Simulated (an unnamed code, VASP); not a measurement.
# ZrS2: VASP beside the unnamed code

Aim: how closely do two programs agree when they are given the same cell, functional and k mesh? Of the first pair: The structure shown is the start of the unnamed-code relaxation below; VASP solves that cell, so the two are compared at the walk's first step.

Program: the unnamed code. Level of theory: plane waves, with VASP 6.6.1 beside it; r2SCAN with D3(BJ). Results are calculated unless marked as measured.

### Step 1. Set-up

Symmetry: P-3m1, No. 164, trigonal system. The conventional cell has a = 3.740 Å, b = 3.740 Å, c = 5.830 Å, α = 90.00°, β = 90.00°, γ = 120.00°. Nearest to S lie 3 Zr at 2.60 Å. Zr has 6 S at 2.60 Å nearest. Farther neighbours and most contacts between anions are not listed.

Coordinates:

```cif
data_structure
_symmetry_space_group_name_H-M 'P-3m1'
_symmetry_Int_Tables_number 164
_cell_length_a 3.7400
_cell_length_b 3.7400
_cell_length_c 5.8300
_cell_angle_alpha 90.000
_cell_angle_beta 90.000
_cell_angle_gamma 120.000
_cell_volume 70.62
loop_
_atom_site_label
_atom_site_type_symbol
_atom_site_symmetry_multiplicity
_atom_site_Wyckoff_symbol
_atom_site_fract_x
_atom_site_fract_y
_atom_site_fract_z
_atom_site_occupancy
S1 S 2 d 0.33333 0.66667 0.75129 1
Zr1 Zr 1 a 0.00000 0.00000 0.00000 1
```

### Step 2. The unnamed code: relaxation, r2SCAN with D3(BJ)

The unnamed code runs on its default PAW (the set named soft_2) files.

The two programs are compared at the cell with which this relaxation starts, whose forces are those of its first step.

The input, input.yaml:

```yaml
crystal:
  lattice:
    - [3.74, 0.0, 0.0]
    - [-1.87, 3.2389350102, 0.0]
    - [0.0, 0.0, 5.83]
  atoms:
    - { symbol: S, position: [0.3333333333, 0.6666666667, 0.0] }
    - { symbol: Zr, position: [0.0, 0.0, 0.2487135506] }
    - { symbol: S, position: [0.6666666667, 0.3333333333, 0.4974271012] }
kpoints:
  mp_grid: { grid: [8, 8, 4] }
scf:
  occupations: { method: fixed }
  max_iter: 120
hamiltonian:
  xc: r2scan
  dispersion: d3bj
output: {}
relax:
  f_tol: 0.01
  max_steps: 40
  cell: { fix: [a, b, angles] }
```

Run with:

```
dft run input.yaml --threads 4 --pin off --max-ram 8192MiB --backend cpu --events-out ev --progress --plain --runs-dir out
```

Numbers of over 12 decimals in the logs are rounded to 6 here.

Output:

```text
Warning: the engine holds no damping parameters fitted to this dispersion correction and functional, so the run takes those fitted to r2scan beside the three-body term, which d3bj leaves out (hamiltonian.dispersion, under Limitations)
Engine: dft, aarch64-unknown-linux-gnu
Pseudopotentials: kind: paw
Pseudopotential: S, paw, valence charge 6, recommended cutoff 500 eV (meta_gga), S.paw
Pseudopotential: Zr, paw, valence charge 12, recommended cutoff 500 eV (meta_gga), Zr.paw
Functional definition: r2SCAN
  parameter k0 = 0.174
  parameter k1 = 0.065
  parameter a1 = 4.9479
  exchange = r2scan_x(k0 = k0, k1 = k1, a1 = a1)
  correlation = r2scan_c
Crystal: 3 atoms, lattice volume = 70.622 Å³
Basis set: ecut = 500 eV, 1797 PW (Γ), exchange–correlation on 120×120×180 points (64 copies of the dense FFT grid, shifted against one another)
Bands: 16, of which v1, the nominal top of the filled ones, is band 12 counted from 1 (11 counted from 0)
Symmetry: 12 space group operations
Space group: P-3m1 (ITA 164), of the structure as read, at distance tolerance 4.1e-5 Å
k-points: 35 of 256
Non-local potential: S, projectors of the file, l = 0: 2, l = 1: 2, l = 2: 2
Non-local potential: Zr, projectors of the file, l = 0: 3, l = 1: 2, l = 2: 2, l = 3: 2
PAW form: soft (Blöchl's): semilocal exchange-correlation on the pseudo side does not see the compensation charge
PAW frozen core: S, regenerated for the run's functional (the file was generated under x = pbe(κ = 0.804, μ = 0.219515), c = pbe(β = 0.066725))
PAW frozen core: Zr, regenerated for the run's functional (the file was generated under x = pbe(κ = 0.804, μ = 0.219515), c = pbe(β = 0.066725))
PAW one-centre angular grid: S, 302 points (default); XC on 160 Gauss nodes
PAW one-centre angular grid: Zr, 590 points (default); XC on 160 Gauss nodes
Initial density: superposition of atomic densities (neutral atoms: chi_scale 0, normalization atom), corrected by the library's trained network
Initial wavefunctions: pseudopotential atomic-orbital guess
Functional: x = r2scan, c = r2scan; τ floored in thin density (d = 2e-4 eV/Å³)
SCF iter   1: F=—  HF=-6012.472145 eV  |F-HF|=—  |Δ(HF+E_count)|=         —  Δρ=7.58e-3  dr2=8.19e-2  dr2_τ=3.23e-2  ethr=1.77e-3  ⟨swp⟩=5.0  Hψ=2776  notcnv=0  defer=68
preconditioner: auto → Resta (q_TF=auto, 2.279 Å⁻¹)  ε∞=5.6  [insulator: Δε(μ)=1.279 eV  Ē_g=8.247 eV  n_scr=22 (ndim 8)  ℏωp=17.7 eV  f_vac=0.015  ε∞_Penn≈5.6]
SCF iter   2: F=—  HF=-6012.486736 eV  |F-HF|=—  |Δ(HF+E_count)|=   1.46e-2  Δρ=3.52e-3  dr2=8.52e-3  dr2_τ=1.49e-3  ethr=3.41e-4  ⟨swp⟩=3.0  Hψ=1314  notcnv=0  defer=69
SCF iter   3: F=—  HF=-6012.486551 eV  |F-HF|=—  |Δ(HF+E_count)|=   1.85e-4  Δρ=1.26e-3  dr2=8.55e-4  dr2_τ=4.51e-5  ethr=3.55e-5  ⟨swp⟩=2.3  Hψ=854  notcnv=0  defer=69
SCF iter   4: F=—  HF=-6012.486655 eV  |F-HF|=—  |Δ(HF+E_count)|=   1.04e-4  Δρ=1.61e-4  dr2=2.42e-5  dr2_τ=2.02e-6  ethr=3.56e-6  ⟨swp⟩=2.6  Hψ=927  notcnv=0  defer=69
SCF iter   5: F=—  HF=-6012.486668 eV  |F-HF|=—  |Δ(HF+E_count)|=   1.32e-5  Δρ=3.86e-5  dr2=1.17e-6  dr2_τ=6.22e-8  ethr=1.01e-7  ⟨swp⟩=2.5  Hψ=902  notcnv=0
SCF iter   6: F=-6012.486669 eV  HF=-6012.486669 eV  |F-HF|=2.53e-8  |Δ(HF+E_count)|=   6.21e-7  Δρ=7.48e-6  dr2=6.92e-8  dr2_τ=5.33e-9  ethr=4.17e-10  ⟨swp⟩=5.0  Hψ=2160  notcnv=0
SCF 1 converged in 6 iterations: F = -6012.486669 eV  dr2 = 6.92e-8
  greatest PAW one-centre occupation: 0.988 electrons in one spin orbital (limit 2), on the Zr atom at site 1 (counted from 0), in its partial waves of l = 0
relax step   1: F+E_penalty+E_count = -6012.48666867 eV  Δ(F+E_penalty+E_count) = +0.000e0 eV  max|allowed force component| = 4.641e-1 eV/Å  Δτ_max = 0.0000 Å  P = -4.065 GPa  Ω = 70.622 Å³  fix = [a, b, alpha, beta, gamma]  reactions: a -4.664, b -4.664 GPa  (6 SCF iters, dr2 threshold 1.00e-7 eV, accepted)
[...]
relax step   2: F+E_penalty+E_count = -6012.44804165 eV  Δ(F+E_penalty+E_count) = +3.863e-2 eV  max|allowed force component| = 8.237e-1 eV/Å  Δτ_max = 0.1139 Å  P = +1.690 GPa  Ω = 70.828 Å³  energy of the carried Pulay correction = -4.616e-5 eV  fix = [a, b, alpha, beta, gamma]  (6 SCF iters, dr2 threshold 3.00e-7 eV, rejected (line search))
[...]
relax step   3: F+E_penalty+E_count = -6012.50598094 eV  Δ(F+E_penalty+E_count) = -1.931e-2 eV  max|allowed force component| = 9.827e-3 eV/Å  Δτ_max = 0.0319 Å  P = -1.998 GPa  Ω = 70.177 Å³  energy of the carried Pulay correction = +1.006e-4 eV  fix = [a, b, alpha, beta, gamma]  reactions: a -2.970, b -2.970 GPa  (9 SCF iters, accepted)
[...]
relax step   4: F+E_penalty+E_count = -6012.50598919 eV  Δ(F+E_penalty+E_count) = -8.256e-6 eV  max|allowed force component| = 4.066e-5 eV/Å  Δτ_max = 0.0009 Å  P = -1.955 GPa  Ω = 70.177 Å³  energy of the carried Pulay correction = +1.006e-4 eV  fix = [a, b, alpha, beta, gamma]  reactions: a -2.932, b -2.932 GPa  (4 SCF iters, dr2 threshold 7.44e-9 eV, accepted)
[...]
relax step   5: F+E_penalty+E_count = -6012.50588080 eV  Δ(F+E_penalty+E_count) = +1.084e-4 eV  max|allowed force component| = 4.826e-5 eV/Å  Δτ_max = 0.0000 Å  P = -1.955 GPa  Ω = 70.177 Å³  fix = [a, b, alpha, beta, gamma]  reactions: a -2.933, b -2.933 GPa  stress off target by 8.86e-4 GPa on what of the cell is left free  SCF on the basis re-selected at this cell (its energy is not comparable with the rows above)  (5 SCF iters)
basis re-selected at this cell: Δ(F+E_penalty+E_count) = +1.084e-4 eV, ΔP = -0.001 GPa vs the last step (what re-selecting the basis moved, of the pressure what is left beyond the Pulay correction that the steps carried, after the strain that the cell walked since its last selection, with what the two solves' SCF thresholds leave and, on support functions, any second-order correction that the steps lacked; it is no m [...]
SCF converged after 5 iterations
Free energy (F): -6012.505881 eV
Harris-Foulkes:  -6012.505881 eV  (|F-HF|=1.82e-12)
Internal energy: -6012.505881 eV  (E = F + TS)
E sigma→0 (E₀):  -6012.505881 eV
Fermi energy:    6.648127 eV
--- Per-component energies (eV) ---
  E_band       = -190.599045
  E_kinetic    = 544.291178
  E_local      = -1303.071978  (includes V_loc(G=0)·N_el)
  E_nonlocal   = 133.434728
  E_hartree    = 451.934608
  E_xc         = -339.918389
  E_vxc        = -400.640139  (∫ρ·V_xc dr)
  E_paw        = -4188.919745  (= ΣΔE_a)
  E_vpaw       = -89.646677  (= ΣTr[D̂ρ^β])
  E_aug_tail   = 0.000011  (compensation charges beyond the density's cutoff)
  E_vtau       = 21.164628  (kinetic-family band-sum trace: ∫τ·v_τ [+ j·A + Jᵃ·Aᵃ] dr)
  E_ewald      = -1309.389469
  E_disp       = -0.482549  (pairwise vdW)
  E_core_change = -0.384275  (= ΣΔE_core)
  E_smearing   = -0.000000  (= −TS)
  E_closure    = -0.000000  (closes the sum)
  Σ components = -6012.505881   (vs F -6012.505881, Δ=0.00e0)
--- Forces (eV/Å), atoms counted from 1 ---
  atom   1  S     -0.00000000    -0.00000000    -0.00004826
  atom   2  Zr    -0.00000000     0.00000000     0.00000000
  atom   3  S     -0.00000000     0.00000000     0.00004826
  max |Σ_I F_I| component: 3.70e-17 eV/Å
--- Stress (GPa, compression-positive) ---
       -2.932766       0.000000      -0.000000
       -0.000000      -2.932766       0.000000
       -0.000000       0.000000      -0.000886
  P = ⅓ Tr σ = -1.9555 GPa (-19.555 kbar)
--- Relaxed structure (4 steps of the walk, 3 accepted, 1 SCFs on fresh bases) ---
  F+E_penalty+E_count = -6012.50588080 eV   max|allowed force component| = 4.826e-5 eV/Å   (the final SCF, on the basis selected at the relaxed cell)
  cell:  # Å, volume = 70.1774 Å³
    - [3.740000, 0, 0]
    - [-1.870000, 3.238935, 0]
    - [0, 0, 5.793267]
  atoms:
    - { symbol: S, position: [0.333333, 0.666667, 0.00562652] }
    - { symbol: Zr, position: [0, 0.0, 0.248714] }
    - { symbol: S, position: [0.666667, 0.333333, 0.491801] }
```

The job ended after 6.5 s (4 threads of Arm Neoverse V2, shared host; peak memory 0.57 GiB).

### Step 3. VASP: single point, r2SCAN with D3(BJ), start cell, pair 1

The same cell, functional and mesh now go to VASP, with its own data sets.

Lines of VASP's logs that name or quote its potential files are left out.

The input, INCAR:

```
SYSTEM = ZrS2
PREC = Accurate
ENCUT = 440
EDIFF = 1E-06
NELM = 120
ISMEAR = 0
SIGMA = 0.01
LREAL = .FALSE.
ALGO = Normal
METAGGA = R2SCAN
IVDW = 12
VDW_S6 = 1
VDW_S8 = 0.78981345
VDW_A1 = 0.49484001
VDW_A2 = 5.73083694
LASPH = .TRUE.
NBANDS = 18
LORBIT = 11
LWAVE = .FALSE.
LCHARG = .FALSE.
ISIF = 2
GGA_COMPAT = .FALSE.
EFERMI = MIDGAP
LMIXTAU = .TRUE.
```

The input, POSCAR:

```
ZrS2
1.0
    3.7400000000      0.0000000000      0.0000000000
   -1.8700000000      3.2389350000      0.0000000000
    0.0000000000      0.0000000000      5.8300000000
S Zr
2 1
Direct
    0.3333333333      0.6666666667      1.0000000000
    0.6666666667      0.3333333333      0.4974271012
    0.0000000000      0.0000000000      0.2487135506
```

The input, KPOINTS:

```
Automatic mesh
0
Gamma
8 8 4
0 0 0
```

The projector-augmented-wave data sets are S and Zr_sv (PBE family, release 64).

Run with:

```
mpirun -np 1 vasp_std
```

Output:

```text
[banner, memory and clock lines left out]
running    1 mpi-ranks, on    1 nodes
 distrk:  each k-point on    1 cores,    1 groups
 distr:  one band on    1 cores,    1 groups

 POSCAR found type information on POSCAR S Zr
 POSCAR found :  2 types and       3 ions
|                                                                             |
|               ----> ADVICE to this user running VASP <----                  |
|                                                                             |
|     You enforced a specific xc type in the INCAR file but a different       |
|     [... a line on the potential file left out ...]
|     I HOPE YOU KNOW WHAT YOU ARE DOING!                                     |
|                                                                             |

 LDA part: xc-table for (None), standard interpolation
 POSCAR, INCAR and KPOINTS ok, starting setup
 FFT: planning ... GRIDC
 FFT: planning ... GRID_SOFT
 FFT: planning ... GRID
 WAVECAR not read
 entering main loop
       N       E                     dE             d eps       ncg     rms          rms(c)
DAV:   1     0.124253009104E+03    0.12425E+03   -0.11430E+04  1260   0.110E+03
DAV:   2    -0.421039600789E+02   -0.16636E+03   -0.16365E+03  1612   0.287E+02
DAV:   3    -0.540444319712E+02   -0.11940E+02   -0.11881E+02  2242   0.620E+01
DAV:   4    -0.544126614636E+02   -0.36823E+00   -0.36714E+00  1824   0.106E+01
DAV:   5    -0.544285357455E+02   -0.15874E-01   -0.15866E-01  1966   0.163E+00    0.161E+01
DAV:   6    -0.464140099517E+02    0.80145E+01   -0.85172E+00  1714   0.203E+01    0.798E+00
DAV:   7    -0.432690971647E+02    0.31449E+01   -0.17705E+00  1498   0.918E+00    0.313E+00
DAV:   8    -0.435896420116E+02   -0.32054E+00   -0.18777E+00  1488   0.892E+00    0.281E+00
DAV:   9    -0.443984811167E+02   -0.80884E+00   -0.20999E-01  1362   0.382E+00    0.149E+00
DAV:  10    -0.441096451949E+02    0.28884E+00   -0.48424E-01  1318   0.546E+00    0.449E-01
DAV:  11    -0.441188479181E+02   -0.92027E-02   -0.15366E-02  1624   0.103E+00    0.324E-01
DAV:  12    -0.441103764257E+02    0.84715E-02   -0.54903E-03  1578   0.561E-01    0.273E-01
DAV:  13    -0.441220558070E+02   -0.11679E-01   -0.87814E-03  1318   0.807E-01    0.969E-02
DAV:  14    -0.441228812451E+02   -0.82544E-03   -0.13949E-03  1328   0.364E-01    0.741E-02
DAV:  15    -0.441229581364E+02   -0.76891E-04   -0.37379E-04  1364   0.191E-01    0.345E-02
DAV:  16    -0.441231942596E+02   -0.23612E-03   -0.47800E-04  1364   0.168E-01    0.493E-02
DAV:  17    -0.441232907659E+02   -0.96506E-04   -0.55533E-05  1414   0.591E-02    0.166E-02
DAV:  18    -0.441232455366E+02    0.45229E-04   -0.12565E-05  1486   0.239E-02    0.635E-03
DAV:  19    -0.441232403173E+02    0.52192E-05   -0.16795E-06  1086   0.135E-02    0.333E-03
DAV:  20    -0.441232147956E+02    0.25522E-04   -0.10154E-06   760   0.107E-02    0.155E-03
DAV:  21    -0.441232124680E+02    0.23276E-05   -0.19094E-07   700   0.433E-03    0.111E-03
DAV:  22    -0.441232123882E+02    0.79778E-07   -0.42344E-08   682   0.149E-03
   1 F= -.44602681E+02 E0= -.44602681E+02  d E =0.000000E+00
```

(Continued in part 2 of 2.)

[Lines on the potential files, build, host, timing and source positions are cut from VASP's logs without a mark.]

[Logs are printed without paths, hosts, clocks, repeated set-up lines and the standing remarks that a program may print on its own settings, such as how far it seeks lower states.]

[Hosts, paths, dates, database ids (printed as entryN), source tags and the programs' standing remarks are cut or masked in the printed files.]

[VASP runs that did not converge can be left out without a line of their own.]
